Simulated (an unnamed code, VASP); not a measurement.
# W2N in two plane-wave programs, part 2 of 2

Aim: how closely do two programs agree when they are given the same cell, functional and k mesh? The structure shown is the start of the unnamed-code relaxation below; VASP solves that cell, so the two are compared at the walk's first step.

VASP 6.6.1 and the unnamed code.

So far. Step 4 (Side by side): The forces differ by 2.3 meV/Å r.m.s., which is 3.4 % of the r.m.s. force of 0.068 eV/Å (both taken over all components). Where the cell holds vacuum, a pressure given here is an average over it and none of the material.

### Step 6. VASP: single point, PBE, start cell, pair 2

Level of this step: PBE, no spin polarisation; plane waves and PAW (N, W) (VASP).

The same cell, functional, mesh and smearing now go to VASP, with its own data sets.

Contents of INCAR:

```
SYSTEM = W2N
PREC = Accurate
ENCUT = 520
EDIFF = 1E-06
NELM = 120
ISMEAR = 1
SIGMA = 0.2
LREAL = .FALSE.
ALGO = Normal
GGA = PE
NBANDS = 14
LASPH = .TRUE.
LORBIT = 11
LWAVE = .FALSE.
LCHARG = .FALSE.
ISIF = 2
LDIPOL = .TRUE.
IDIPOL = 3
DIPOL = 0.5 0.5 0.338
LVHAR = .TRUE.
GGA_COMPAT = .FALSE.
NELMDL = -8
KPAR = 2
```

Contents of POSCAR:

```
W2N
1.0
    2.8352670967      0.0000000000      0.0000000000
   -1.4176335484      2.4072679729      0.0000000000
    0.0000000000      0.0000000000     29.6237063742
N W
1 2
Direct
    0.0000000000      0.0000000000      0.3375674831
    0.3342598341      0.6685196682      0.3863411909
    0.6657401659      0.3314803318      0.2887937752
```

Contents of KPOINTS:

```
Automatic mesh
0
Gamma
18 18 1
0 0 0
```

Potentials, in the order of the species: N and W (PBE family, release 64).

On the command line:

```sh
> mpirun -np 2 vasp_std
```

Numbers of over 12 decimals in the logs are rounded to 6 here.

Log:

```text
[... set-up lines as in an earlier step ...]
 entering main loop
       N       E                     dE             d eps       ncg     rms          rms(c)
DAV:   1     0.118122761542E+03    0.11812E+03   -0.54991E+03  2548   0.852E+02
DAV:   2    -0.186544114046E+02   -0.13678E+03   -0.12973E+03  4586   0.186E+02
DAV:   3    -0.346024573798E+02   -0.15948E+02   -0.15589E+02  3586   0.787E+01
DAV:   4    -0.351209564652E+02   -0.51850E+00   -0.50989E+00  3630   0.165E+01
[...]
DAV:  23    -0.314677305400E+02   -0.32977E-05   -0.12426E-07  1780   0.955E-04    0.439E-04
DAV:  24    -0.314677330089E+02   -0.24689E-05   -0.89225E-08  1628   0.732E-04    0.314E-04
DAV:  25    -0.314677335067E+02   -0.49773E-06   -0.18940E-08  1376   0.400E-04
   1 F= -.31467734E+02 E0= -.31468253E+02  d E =0.155973E-02
```

From OUTCAR (step 6):

```text
  Total       -2.7665672     -1.6157234     -0.5350836      0.0000000      0.0727170     -0.0000000
  in kB      -21.9226980    -12.8032367     -4.2400831      0.0000000      0.5762206     -0.0000000
  external PRESSURE =     -12.9886726 kB  Pullay stress =       0.0000000 kB

 POSITION                                       TOTAL-FORCE (eV/Angst)
 -----------------------------------------------------------------------------------
      0.00000      0.00000     10.00000         0.000000      0.000000      0.000000
     -0.00000      1.60931     11.44486        -0.000000      0.024942     -0.174570
      1.41763      0.79796      8.55514         0.000000     -0.024942      0.174570
 -----------------------------------------------------------------------------------
    total drift:                                0.000000     -0.000000     -0.000006

  FREE ENERGIE OF THE ION-ELECTRON SYSTEM (eV)
  ---------------------------------------------------
  free  energy   TOTEN  =       -31.4677335067 eV

  energy  without entropy=      -31.4692932375  energy(sigma->0) =      -31.46825342

[... 1 part as in an earlier step ...]

[... 2 further parts left out ...]
[key lines of the parts left out:]
E-fermi :  -2.6927
```

The run ends at a pressure of -1.30 GPa, with forces up to 0.18 eV/Å.

### Step 7. Side by side

What differs besides the data sets and the points named for the pairs above, as far as they apply: the data sets hold 33 valence electrons in the unnamed code (on its PAW soft_1 files) and 17 in VASP. Total energies have different zeros and are not compared.

Forces (eV/Å; atoms numbered as in POSCAR):

| atom | unnamed code x, y, z | VASP x, y, z |
| --- | --- | --- |
| N1 | 0.000, 0.000, 0.000 | 0.000, 0.000, 0.000 |
| W2 | 0.000, 0.023, -0.149 | 0.000, 0.025, -0.175 |
| W3 | 0.000, -0.023, 0.149 | 0.000, -0.025, 0.175 |

The forces differ by 12 meV/Å r.m.s., which is 14.8 % of the r.m.s. force of 0.083 eV/Å (both taken over all components). Where the cell holds vacuum, a pressure given here is an average over it and none of the material.

### Step 8. Further runs

Further runs change the set-up of one program: the unnamed code's method, potentials or start, or VASP's data sets, cutoff or form of LDA. The table gives that difference for each run.

| run | r.m.s. force difference (meV/Å) |
| --- | --- |
| as above | 12 |
| VASP with the data sets N and W_sv | 41 |

### Step 9. The unnamed code: relaxation, PBE

The two programs are compared at the cell with which this relaxation starts, whose forces are those of its first step.

The structure compared here is the start of the unnamed-code relaxation; VASP solves that cell, so the two are compared at the walk's first step.

Contents of input.yaml:

```yaml
crystal:
  lattice:
    - [2.7796736243, 0.0, 0.0]
    - [-1.3898368121, 2.4554133323, 0.0]
    - [0.0, 0.0, 29.6237063742]
  atoms:
    - { symbol: "N", position: [0.0, 0.0, 0.3375674831] }
    - { symbol: W, position: [0.3323399376, 0.6646798751, 0.3863384411] }
    - { symbol: W, position: [0.6676600624, 0.3353201249, 0.2887965251] }
  periodic: [true, true, false]
kpoints:
  mp_grid: { grid: [18, 18, 1] }
hamiltonian:
  xc: pbe
  pseudopotentials: { kind: paw, paw: { folder: soft_1 } }
scf:
  occupations: { method: methfessel_paxton, width: 0.2 }
output:
  forces: true
  stress: true
  eigenvalues: true
relax:
  adjacent_minimum: "off"
  f_tol: 0.001
  max_steps: 60
```

On the command line:

```sh
> dft run input.yaml --threads 4 --pin off --max-ram 16384MiB --backend cpu --events-out ev --progress --plain --runs-dir out
```

Log:

```text
[...]
Crystal: 3 atoms, lattice volume = 202.189 Å³
Basis set: ecut = 420 eV, 3999 PW (Γ), exchange–correlation on 40×40×400 points (8 copies of the dense FFT grid, shifted against one another)
Bands: 21, of which v1, the nominal top of the filled ones, is band 17 counted from 1 (16 counted from 0)
Symmetry: 4 space group operations
[...]
--- Relaxed structure (5 steps of the walk, 5 accepted, 0 SCFs on fresh bases) ---
  F+E_penalty+E_count = -21152.94640166 eV   max|allowed force component| = 9.417e-4 eV/Å
  cell:  # Å, volume = 202.1891 Å³
    - [2.7796736243, -2.830144512820547e-11, 0.0]
    - [-1.389836812125, 2.455413, 0.0]
    - [0.0, 0.0, 29.6237063742]
  atoms:
    - { symbol: N, position: [0, 0, 0.3375674831] }
    - { symbol: W, position: [0.330894, 0.661787, 0.385930] }
    - { symbol: W, position: [0.669106, 0.338213, 0.289205] }
[key lines of the parts left out:]
SCF converged after 2 iterations
Free energy (F): -21152.946402 eV
Fermi energy:    -5.259756 eV
P = ½ c Tr σ = -2.9490 N/m
```

Elapsed: 35 s, on 4 threads of Arm Neoverse V1, shared host; peak memory 0.6 GiB.

### Step 10. VASP: single point, PBE, start cell, pair 3

The same cell, functional, mesh and smearing now go to VASP, with its own data sets.

INCAR is that of step 6.

Contents of POSCAR:

```
W2N
1.0
    2.7796736243      0.0000000000      0.0000000000
   -1.3898368121      2.4554133323      0.0000000000
    0.0000000000      0.0000000000     29.6237063742
N W
1 2
Direct
    0.0000000000      0.0000000000      0.3375674831
    0.3323399048      0.6646798096      0.3863384566
    0.6676600952      0.3353201905      0.2887965095
```

KPOINTS is that of step 6.

On the command line:

```sh
> mpirun -np 2 vasp_std
```

Log:

```text
[... set-up lines as in an earlier step ...]
 entering main loop
       N       E                     dE             d eps       ncg     rms          rms(c)
DAV:   1     0.118401285083E+03    0.11840E+03   -0.55100E+03  2548   0.853E+02
DAV:   2    -0.190292796506E+02   -0.13743E+03   -0.13054E+03  4580   0.187E+02
DAV:   3    -0.346154737200E+02   -0.15586E+02   -0.15220E+02  3586   0.785E+01
DAV:   4    -0.351195625555E+02   -0.50409E+00   -0.49073E+00  3582   0.162E+01
[...]
DAV:  23    -0.314678503048E+02   -0.34268E-05   -0.13554E-07  1798   0.101E-03    0.446E-04
DAV:  24    -0.314678527694E+02   -0.24646E-05   -0.85647E-08  1610   0.740E-04    0.293E-04
DAV:  25    -0.314678532700E+02   -0.50056E-06   -0.19041E-08  1382   0.399E-04
   1 F= -.31467853E+02 E0= -.31468304E+02  d E =0.135106E-02
```

From OUTCAR (step 10):

```text
  Total       -1.6196075     -2.7401380     -0.5516966     -0.0000000     -0.0783300     -0.0000000
  in kB      -12.8340151    -21.7132687     -4.3717278     -0.0000000     -0.6206990     -0.0000000
  external PRESSURE =     -12.9730039 kB  Pullay stress =       0.0000000 kB

 POSITION                                       TOTAL-FORCE (eV/Angst)
 -----------------------------------------------------------------------------------
      0.00000      0.00000     10.00000         0.000000     -0.000000      0.000000
      0.00000      1.63206     11.44478        -0.000000     -0.027146     -0.180445
      1.38984      0.82335      8.55522         0.000000      0.027146      0.180445
 -----------------------------------------------------------------------------------
    total drift:                                0.000000      0.000000     -0.000006

  FREE ENERGIE OF THE ION-ELECTRON SYSTEM (eV)
  ---------------------------------------------------
  free  energy   TOTEN  =       -31.4678532700 eV

  energy  without entropy=      -31.4692043333  energy(sigma->0) =      -31.46830362

[... 1 part as in an earlier step ...]

[... 2 further parts left out ...]
[key lines of the parts left out:]
E-fermi :  -2.6927
```

The run ends at a pressure of -1.30 GPa, with forces up to 0.18 eV/Å.

### Step 11. Comparison

What differs besides the data sets and the points named for the pairs above, as far as they apply: the data sets hold 33 valence electrons in the unnamed code (on its PAW soft_1 files) and 17 in VASP. Total energies have different zeros and are not compared.

Forces (eV/Å; atoms numbered as in POSCAR):

| atom | unnamed code x, y, z | VASP x, y, z |
| --- | --- | --- |
| N1 | 0.000, 0.000, 0.000 | 0.000, 0.000, 0.000 |
| W2 | 0.000, -0.025, -0.154 | 0.000, -0.027, -0.180 |
| W3 | 0.000, 0.025, 0.154 | 0.000, 0.027, 0.180 |

The forces differ by 12 meV/Å r.m.s., which is 14.3 % of the r.m.s. force of 0.086 eV/Å (both taken over all components). Where the cell holds vacuum, a pressure given here is an average over it and none of the material.

### Step 12. Outcome

```json
{"r.m.s. force difference (single point, PBE, start cell, pair 1)": "2.3 meV/Å", "r.m.s. force difference (single point, PBE, start cell, pair 2)": "12 meV/Å", "r.m.s. force difference (single point, PBE, start cell, pair 3)": "12 meV/Å"}
```

What this shows: The r.m.s. force difference is 12 meV/Å (single point, PBE, start cell, pair 2), at about the 12 meV/Å picked in this series as the mark of a large difference. The data sets hold unlike numbers of valence electrons (33 in the unnamed code and 17 in VASP), so part of the differences may come from the potentials. Single point, PBE, start cell, pair 2, VASP with the data sets N and W_sv: r.m.s. force difference goes from 12 to 41 meV/Å. What causes the difference of the single point, PBE, start cell, pair 3 pair stays open here. 11 further pairs of this series are not shown here. How closely two codes agree says nothing of how well the functional describes the real material.

[Lines on the potential files, build, host, timing and source positions are cut from VASP's logs without a mark.]

[Logs are printed without paths, hosts, clocks, repeated set-up lines and the standing remarks that a program may print on its own settings, such as how far it seeks lower states.]

[Hosts, paths, dates, database ids (printed as entryN), source tags and the programs' standing remarks are cut or masked in the printed files.]

[VASP runs that did not converge can be left out without a line of their own.]
